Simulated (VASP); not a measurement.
# TeRuSe (P4/nmm) in VASP: single point with r2SCAN+rVV10

Aim: the single point of TeRuSe with r2SCAN+rVV10.

Everything below comes from runs of VASP 6.6.1. Logs are shortened: lines on timing, memory, paths and dates and some standing lists are left out, and cuts for length are marked.

### Step 1. The cell of the first run

It takes space group P4/nmm (No. 129, tetragonal). Conventional cell: a = 4.377 Å, b = 4.377 Å, c = 7.026 Å, α = 90.00°, β = 90.00°, γ = 90.00°. Te (site symmetry 4mm) has 4 Ru at 2.75 Å and 5 Se at 3.10 to 3.23 Å within 3.6 Å. Within 3.5 Å of Ru (site symmetry -4m2) lie 4 Se at 2.69 Å and 4 Te at 2.75 Å and 4 Ru at 3.09 Å. Se (site symmetry 4mm) has 4 Ru at 2.69 Å and 5 Te at 3.10 to 3.23 Å within 3.5 Å.

### Step 2. Single point, r2SCAN+rVV10

Input file POSCAR:

```
TeRuSe
1.0
    4.3768011216      0.0000000000      0.0000000000
    0.0000000000      4.3768011216      0.0000000000
    0.0000000000      0.0000000000      7.0258162524
Te Ru Se
2 2 2
Direct
    0.5000000000      0.0000000000      0.2367715421
    0.0000000000      0.5000000000      0.7632284579
    0.5000000000      0.5000000000      0.0000000000
    0.0000000000      0.0000000000      0.0000000000
    0.5000000000      0.0000000000      0.7770065216
    0.0000000000      0.5000000000      0.2229934784
```

Input file INCAR.step1:

```
SYSTEM = TeRuSe
PREC = Accurate
ENCUT = 550
ISMEAR = -1
SIGMA = 0.03
LREAL = .False.
LASPH = .True.
NELM = 120
NBANDS = 35
GGA = PE
ALGO = Normal
EDIFF = 1E-5
LWAVE = .True.
LCHARG = .False.
GGA_COMPAT = .False.
```

Input file INCAR.step2:

```
SYSTEM = TeRuSe
PREC = Accurate
ENCUT = 550
EDIFF = 1E-6
ISMEAR = -1
SIGMA = 0.03
LREAL = .False.
LASPH = .True.
NELM = 120
ALGO = Normal
ISIF = 2
LWAVE = .False.
LCHARG = .True.
METAGGA = R2SCAN
LMIXTAU = .True.
LUSE_VDW = .True.
IVDW_NL = 2
BPARAM = 11.95
CPARAM = 0.0093
LELF = .True.
LVHAR = .True.
NBANDS = 35
ISTART = 1
GGA_COMPAT = .False.
```

Input file KPOINTS:

```
Automatic mesh
0
Gamma
  6 6 4
  0 0 0
```

Potentials or basis: VASP PAW PBE potentials, release 64 (Te, Ru_pv, Se).

On the command line:

```bash
> cat potpaw_PBE.64/Te/POTCAR potpaw_PBE.64/Ru_pv/POTCAR potpaw_PBE.64/Se/POTCAR > POTCAR
> cp INCAR.step1 INCAR
> mpirun -np 1 vasp_std > vasp.out
> cp INCAR.step2 INCAR
> mpirun -np 1 vasp_std > vasp.out
```

OUTCAR:

```text
SYSTEM = TeRuSe
   PREC = Accurate
   ENCUT = 550
   EDIFF = 1E-6
   ISMEAR = -1
   LREAL = .False.
   LASPH = .True.
   NELM = 120
   ISIF = 2
   METAGGA = R2SCAN
   IVDW_NL = 2
   BPARAM = 11.95
   ISTART = 1

 ion  position               nearest neighbor table
   1  0.500  0.000  0.237-   3 2.75   4 2.75   3 2.75   4 2.75   6 3.10   6 3.10   6 3.10   6 3.10
                             5 3.23
   2  0.000  0.500  0.763-   3 2.75   4 2.75   4 2.75   3 2.75   5 3.10   5 3.10   5 3.10   5 3.10
                             6 3.23
   3  0.500  0.500  0.000-   5 2.69   6 2.69   5 2.69   6 2.69   1 2.75   1 2.75   2 2.75   2 2.75
                             4 3.09   4 3.09   4 3.09   4 3.09
   4  0.000  0.000  0.000-   5 2.69   6 2.69   6 2.69   5 2.69   2 2.75   1 2.75   1 2.75   2 2.75
                             3 3.09   3 3.09   3 3.09   3 3.09
   5  0.500  0.000  0.777-   3 2.69   4 2.69   3 2.69   4 2.69   2 3.10   2 3.10   2 3.10   2 3.10
                             1 3.23
   6  0.000  0.500  0.223-   3 2.69   4 2.69   4 2.69   3 2.69   1 3.10   1 3.10   1 3.10   1 3.10
                             2 3.23

  LATTYP: Found a simple tetragonal cell.
 ALAT       =     4.3768011216
 C/A-ratio  =     1.6052400046

  Lattice vectors:

 A1 = (   4.3768011216,   0.0000000000,   0.0000000000)
 A2 = (   0.0000000000,   4.3768011216,   0.0000000000)
 A3 = (   0.0000000000,   0.0000000000,   7.0258162524)

Analysis of symmetry for initial positions (statically):
=====================================================================
 Subroutine PRICEL returns:
 Original cell was already a primitive cell.

 Routine SETGRP: Setting up the symmetry group for a
 simple tetragonal supercell.

 Subroutine GETGRP returns: Found 16 space group operations
 (whereof  8 operations were pure point group operations)
 out of a pool of 16 trial point group operations.

The static configuration has the point symmetry D_2d.
 The point group associated with its full space group is D_4h.

Analysis of symmetry for dynamics (positions and initial velocities):
=====================================================================
 Subroutine PRICEL returns:
 Original cell was already a primitive cell.

 Routine SETGRP: Setting up the symmetry group for a
 simple tetragonal supercell.

 Subroutine GETGRP returns: Found 16 space group operations
 (whereof  8 operations were pure point group operations)
 out of a pool of 16 trial point group operations.

The dynamic configuration has the point symmetry D_2d.
 The point group associated with its full space group is D_4h.

 Subroutine INISYM returns: Found 16 space group operations
 (whereof  8 operations are pure point group operations),
 and found     1 'primitive' translations

----------------------------------------------------------------------------------------

                                     Primitive cell

  volume of cell :     134.5893

  direct lattice vectors                    reciprocal lattice vectors
     4.376801122  0.000000000  0.000000000     0.228477368  0.000000000  0.000000000
     0.000000000  4.376801122  0.000000000     0.000000000  0.228477368  0.000000000
     0.000000000  0.000000000  7.025816252     0.000000000  0.000000000  0.142332217

  length of vectors
     4.376801122  4.376801122  7.025816252     0.228477368  0.228477368  0.142332217

  position of ions in fractional coordinates (direct lattice)
     0.500000000  0.000000000  0.236771542
     0.000000000  0.500000000  0.763228458
     0.500000000  0.500000000  0.000000000
     0.000000000  0.000000000  0.000000000
     0.500000000  0.000000000  0.777006522
     0.000000000  0.500000000  0.222993478

  ion indices of the primitive-cell ions
   primitive index   ion index
                 1           1
                 2           2
                 3           3
                 4           4
                 5           5
                 6           6

----------------------------------------------------------------------------------------

 KPOINTS: Automatic mesh

Automatic generation of k-mesh.
 Grid dimensions read from file:
 generate k-points for:    6    6    4

 Generating k-lattice:

  Cartesian coordinates                     Fractional coordinates (reciprocal lattice)
     0.038079561  0.000000000  0.000000000     0.166666667  0.000000000  0.000000000
     0.000000000  0.038079561  0.000000000     0.000000000  0.166666667  0.000000000
     0.000000000  0.000000000  0.035583054     0.000000000  0.000000000  0.250000000

  Length of vectors
     0.038079561  0.038079561  0.035583054

  Shift w.r.t. Gamma in fractional coordinates (k-lattice)
     0.000000000  0.000000000  0.000000000

 Subroutine IBZKPT returns following result:
 ===========================================

 Found     30 irreducible k-points:

 Following reciprocal coordinates:
            Coordinates               Weight
  0.000000  0.000000  0.000000      1.000000
  0.166667  0.000000  0.000000      4.000000
  0.333333  0.000000  0.000000      4.000000
  0.500000  0.000000  0.000000      2.000000
  0.166667  0.166667  0.000000      4.000000
  0.333333  0.166667  0.000000      8.000000
[... 16 lines left out ...]
  0.333333  0.000000  0.500000      4.000000
  0.500000  0.000000  0.500000      2.000000
 [... further k-points ...]
   k-points           NKPTS =     30   k-points in BZ     NKDIM =     30   number of bands    NBANDS=     35
   number of dos      NEDOS =    301   number of ions     NIONS =      6
   total plane-waves  NPLWV =  69984
   dimension x,y,z NGX =    36 NGY =   36 NGZ =   54
   dimension x,y,z NGXF=    72 NGYF=   72 NGZF=  108
   ions per type =               2   2   2
   NGX,Y,Z   is equivalent  to a cutoff of  13.67, 13.67, 12.78 a.u.
   NGXF,Y,Z  is equivalent  to a cutoff of  27.35, 27.35, 25.56 a.u.
 SYSTEM =  TeRuSe
   PREC   = accura    normal or accurate (medium, high low for compatibility)
   ISTART =      1    job   : 0-new  1-cont  2-samecut
   ICHARG =      0    charge: 1-file 2-atom 10-const
   ISPIN  =      1    spin polarized calculation?
   LNONCOLLINEAR =      F non collinear calculations
   LSORBIT =      F    spin-orbit coupling
   LASPH  =      T    aspherical Exc in radial PAW
   ENCUT  =  550.0 eV  40.42 Ry    6.36 a.u.   8.37  8.37 13.43*2*pi/ulx,y,z
   NELM   =    120;   NELMIN=  2; NELMDL=  0     # of ELM steps
   EDIFF  = 0.1E-05   stopping-criterion for ELM
   LREAL  =      F    real-space projection
   EDIFFG = 0.1E-04   stopping-criterion for IOM
   NSW    =      0    number of steps for IOM
   IBRION =     -1    ionic relax: 0-MD 1-quasi-New 2-CG
   NFREE  =      0    steps in history (QN), initial steepest desc. (CG)
   ISIF   =      2    stress and relaxation
   ISYM   =      2    0-nonsym 1-usesym 2-fastsym
   POTIM  = 0.5000    time-step for ionic-motion
   TEBEG  =    0.0;   TEEND  =   0.0 temperature during run
   PSTRESS=    0.0 pullay stress
   NELECT =      52.0000    total number of electrons
   NUPDOWN=      -1.0000    fix difference up-down
   EMIN   =  10.00;   EMAX   =-10.00  energy-range for DOS
   EFERMI =   0.00;   METHOD = LEGACY
   ISMEAR =    -1;   SIGMA  =   0.03  broadening in eV -4-tet -1-fermi 0-gaus
   EFERMI_NEDOS =   21; number of points for ismear=-14 and -15
   IALGO  =     38    algorithm
   IMIX   =      4    mixing-type and parameters
     AMIX     =   0.40;   BMIX     =  1.00
     AMIX_MAG =   1.60;   BMIX_MAG =  1.00
  volume/ion in A,a.u.               =      22.43       151.38
  Fermi-wavevector in a.u.,A,eV,Ry     =   1.192356  2.253225 19.343565  1.421712
  Thomas-Fermi vector in A             =   2.328396
   LORBIT       =      0    0 simple, 1 ext, 2 COOP (PROOUT), +10 PAW based schemes
   METAGGA = R2SCAN    functional components
   LHFCALC =     F    Hartree Fock is set to
   AEXX    =    0.0000 exact exchange contribution
   IVDW_NL    =     2    kernel type
   BPARAM     =11.9500
   IVDW    =     0    specifies the selected vdW correction
   LEPSILON=     F    determine dielectric tensor
   LRPA    =     F    only Hartree local field effects (RPA)
 non-spin polarized calculation
  energy-cutoff  :      550.00
  volume of cell :      134.59
 maximum number of plane-waves:      3986
 NGX is ok and might be reduce to    36
   NGX = 17   NGY = 17   NGZ = 27

 number of electron      51.9999999 magnetization

 Free energy of the ion-electron system (eV)
  ---------------------------------------------------
  ext. energy  EPLUGINS =         0.00000000
  ---------------------------------------------------
  free energy    TOTEN  =      -128.50118975 eV

  energy without entropy =     -128.48055825  energy(sigma->0) =     -128.49087400

 E-fermi :   7.4256     XC(G=0): -11.0651

 val. band max:        7.4177725390   @ k =   0.1667   0.0000   0.2500
 cond. band min:       7.4373918847   @ k =   0.1667   0.0000   0.5000
 fundamental gap:      0.0196193457
 Fermi energy:         7.4255729486

 k-point     1 :       0.0000    0.0000    0.0000
  band No.  band energies     occupation
      1     -36.7685      2.00000
      2     -36.7685      2.00000
      3     -36.6668      2.00000
      4     -36.6342      2.00000
      5     -36.6342      2.00000
      6     -36.6300      2.00000
[... 27 lines left out ...]
     34      11.0168      0.00000
     35      11.7776      0.00000

 k-point     2 :       0.1667    0.0000    0.0000
  band No.  band energies     occupation
      1     -36.7607      2.00000
      2     -36.7595      2.00000
      3     -36.6642      2.00000
      4     -36.6444      2.00000
      5     -36.6433      2.00000
      6     -36.6323      2.00000
[... 27 lines left out ...]
     34      12.0792      0.00000
     35      12.2673      0.00000

 k-point     3 :       0.3333    0.0000    0.0000
  band No.  band energies     occupation
      1     -36.7384      2.00000
      2     -36.7351      2.00000
      3     -36.6713      2.00000
      4     -36.6679      2.00000
      5     -36.6571      2.00000
      6     -36.6387      2.00000
[... 27 lines left out ...]
     34      13.3284      0.00000
     35      13.3755      0.00000
[... 723 lines left out ...]
 k-point    23 :       0.3333    0.0000    0.5000
  band No.  band energies     occupation
      1     -36.7384      2.00000
      2     -36.7351      2.00000
      3     -36.6713      2.00000
      4     -36.6679      2.00000
      5     -36.6571      2.00000
      6     -36.6387      2.00000
[... 27 lines left out ...]
     34      13.6395      0.00000
     35      14.4616      0.00000

 k-point    24 :       0.5000    0.0000    0.5000
  band No.  band energies     occupation
      1     -36.7060      2.00000
      2     -36.7060      2.00000
      3     -36.7015      2.00000
      4     -36.7015      2.00000
      5     -36.6477      2.00000
      6     -36.6477      2.00000
[... 27 lines left out ...]
     34      13.7414      0.00000
     35      14.9973      0.00000

 [... further k-points ...]
[... 5 lines left out ...]
  --------------------------------------------------------------------------------------
  -------------------------------------------------------------------------------------
  Total        0.4181700      0.4181700      0.3980866      0.0000000      0.0000000      0.0000000
  in kB        4.9779789      4.9779789      4.7389017      0.0000000      0.0000000      0.0000000
  external PRESSURE =       4.8982865 kB  Pullay stress =       0.0000000 kB

 VOLUME and BASIS-vectors are now :
 -----------------------------------------------------------------------------
  energy-cutoff  :      550.00
  volume of cell :      134.59
      direct lattice vectors                 reciprocal lattice vectors
     4.376801122  0.000000000  0.000000000     0.228477368  0.000000000  0.000000000
     0.000000000  4.376801122  0.000000000     0.000000000  0.228477368  0.000000000
     0.000000000  0.000000000  7.025816252     0.000000000  0.000000000  0.142332217

 POSITION                                       TOTAL-FORCE (eV/Angst)
 -----------------------------------------------------------------------------------
      2.18840      0.00000      1.66351         0.000000      0.000000      0.055314
      0.00000      2.18840      5.36230         0.000000      0.000000     -0.055314
      2.18840      2.18840      0.00000         0.000000      0.000000      0.000000
      0.00000      0.00000      0.00000         0.000000     -0.000000      0.000000
      2.18840      0.00000      5.45911         0.000000     -0.000000     -0.058199
      0.00000      2.18840      1.56671         0.000000     -0.000000      0.058199
 -----------------------------------------------------------------------------------
    total drift:                                0.000000      0.000000     -0.000000

  FREE ENERGIE OF THE ION-ELECTRON SYSTEM (eV)
  ---------------------------------------------------
  free  energy   TOTEN  =      -128.5011897497 eV

  energy  without entropy=     -128.4805582533  energy(sigma->0) =     -128.49087400
```

It took 10 min on 1 thread of Intel Xeon 8481C, shared host; peak memory 0.62 GiB.

What came out:

- Free energy: -128.5012 eV
- Pressure: 0.5 GPa
- Largest force: 0.058 eV/Å
- Band gap on the k mesh: zero (bands 26 and 27 overlap by 0.42 eV)

Forces in eV/Å, atoms in the order of the input:
```
Te   0.000  0.000  0.055
Te   0.000  0.000 -0.055
Ru   0.000  0.000  0.000
Ru   0.000  0.000  0.000
Se   0.000  0.000 -0.058
Se   0.000  0.000  0.058
```

Levels at points of the mesh, in eV from the Fermi level:
```csv
k point,band 23,band 24,band 25,band 26,band 27,band 28,band 29,band 30
"(0.00, 0.00, 0.00)",-0.84,0.03,0.03,0.27,0.75,1.16,1.16,2.35
"(0.50, 0.00, 0.00)",-1.99,-1.99,-0.85,-0.85,0.48,0.48,1.30,1.30
"(0.50, 0.50, 0.00)",-1.46,-1.46,0.08,0.08,2.05,2.05,2.62,2.62
"(0.00, 0.00, 0.50)",-0.84,-0.54,0.08,0.08,0.27,0.80,0.80,2.93
"(0.50, 0.00, 0.50)",-1.91,-1.91,-0.73,-0.73,0.23,0.23,1.24,1.24
"(0.50, 0.50, 0.50)",-1.46,-1.46,0.19,0.19,1.65,1.65,2.06,2.06
```

Caveat: the PAW data sets were made with another functional, which shifts forces and pressure a little; spin-orbit coupling is left out, which moves the levels of the heavy elements.
